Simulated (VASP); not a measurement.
A convergence study with VASP on SrS (rock salt): one setting is varied, all else stays as given below, so the limit is that of these other settings.

```
CELL_PARAMETERS angstrom
      0.00000     3.01000     3.01000
      3.01000     0.00000     3.01000
      3.01000     3.01000     0.00000
ATOMIC_POSITIONS crystal
  Sr 0.00000 0.00000 0.00000
  S  0.50000 0.50000 0.50000
```

Method: PBE GGA, VASP's PBE PAW potentials (set 64) (plane waves; VASP 6.6.1). The tightest run used: 550 eV cut-off, 17×17×17 Γ-centred mesh, Gaussian smearing of 0.050 eV, potentials Sr_sv S.

```csv
setting,E (eV/atom),pressure (GPa),irreducible k-points
1×1×1 mesh,-1.3271,25.74,1
2×2×2 mesh,-4.8156,3.09,3
3×3×3 mesh,-5.0078,1.37,4
```

Task: These are the cheaper rows. Estimate the results at 17×17×17 mesh, and how far the last row shown lies from them.

Result: 
```tsv
quantity	tightest run	last row shown is off by
E (eV/atom)	-5.0293	0.0215
pressure (GPa)	1.10	0.28
```

Left out are rungs that failed or repeat a setting and relaxations that didn't move; long series are thinned to 24 rows.

The compound is SrS in the rock salt structure. The cell was not relaxed at this level.
